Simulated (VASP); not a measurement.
A convergence study with VASP on LiF (rock salt): a few settings are varied, all else stays as given below, so the limit is that of these other settings. The cell's lengths are 1 % over those of the tabulated start and one atom is moved, so it is off equilibrium.

```xyz
2
Lattice="0.0000 2.0351 2.0351 2.0351 0.0000 2.0351 2.0351 2.0351 0.0000" Properties=species:S:1:pos:R:3 pbc="T T T"
Li     0.0000     0.0000     0.0000
F      2.0957     2.0351     2.0351
```

Computed with PBE GGA, VASP's PBE PAW potentials (set 64) (plane waves; VASP). The last row used: 900 eV cut-off, 9×9×9 Γ-centred mesh, Gaussian smearing of 0.050 eV, potentials Li_sv F_h.

Gaps are read on the run's mesh, which can miss a band edge. Energies of different potentials or hybrids have different zeros.

| setting | E (eV/atom) | pressure (GPa) | gap on the mesh (eV) | plane waves |
|---|---|---|---|---|
| ENCUT = 300, POTCAR Li_sv F | -5.1516 | -81.55 | 10.233 | 206 |
| ENCUT = 400, POTCAR Li_sv F | -4.8546 | -12.53 | 8.921 | 331 |
| ENCUT = 520, POTCAR Li_sv F | -4.8191 | -0.44 | 8.810 | 465 |
| ENCUT = 700, POTCAR Li_sv F | -4.8214 | -0.85 | 8.802 | 725 |
| ENCUT = 900, POTCAR Li_sv F | -4.8213 | -0.26 | 8.797 | 1044 |
| ENCUT = 300, POTCAR Li F | -4.8963 | -75.37 | 8.889 | 206 |
| ENCUT = 400, POTCAR Li F | -4.8229 | -10.42 | 8.840 | 331 |
| ENCUT = 520, POTCAR Li F | -4.8107 | -0.11 | 8.794 | 465 |
| ENCUT = 700, POTCAR Li F | -4.8134 | -0.37 | 8.796 | 725 |
| ENCUT = 900, POTCAR Li F | -4.8137 | 0.10 | 8.798 | 1044 |
| ENCUT = 300, POTCAR Li_sv F_s | -5.0875 | -10.02 | 10.177 | 206 |
| ENCUT = 400, POTCAR Li_sv F_s | -4.8323 | -2.83 | 8.864 | 331 |
| ENCUT = 520, POTCAR Li_sv F_s | ___ | -0.44 | ___ | 465 |
| ENCUT = 700, POTCAR Li_sv F_s | -4.8188 | -0.27 | 8.795 | 725 |
| ENCUT = 900, POTCAR Li_sv F_s | -4.8188 | -0.12 | 8.788 | 1044 |
| ENCUT = 300, POTCAR Li_sv F_h | -2.8286 | -487.13 | 7.246 | 206 |
| ENCUT = 400, POTCAR Li_sv F_h | ___ | ___ | ___ | 331 |
| ENCUT = 520, POTCAR Li_sv F_h | -4.6054 | -126.90 | 8.568 | 465 |
| ENCUT = 700, POTCAR Li_sv F_h | -4.8062 | -22.07 | 8.800 | 725 |
| ENCUT = 900, POTCAR Li_sv F_h | -4.8221 | -1.19 | 8.797 | 1044 |

Some entries are withheld; supply them.

- ENCUT = 520, POTCAR Li_sv F_s, E (eV/atom): -4.8186
- ENCUT = 520, POTCAR Li_sv F_s, gap on the mesh (eV): 8.808
- ENCUT = 400, POTCAR Li_sv F_h, E (eV/atom): -3.8697
- ENCUT = 400, POTCAR Li_sv F_h, pressure (GPa): -302.23
- ENCUT = 400, POTCAR Li_sv F_h, gap on the mesh (eV): 8.261

Left out are rungs that failed or repeat a setting and relaxations that didn't move; long series are thinned to 24 rows.

The compound is LiF in the rock salt structure. The cell was not relaxed at this level, it is distorted from the ideal structure.
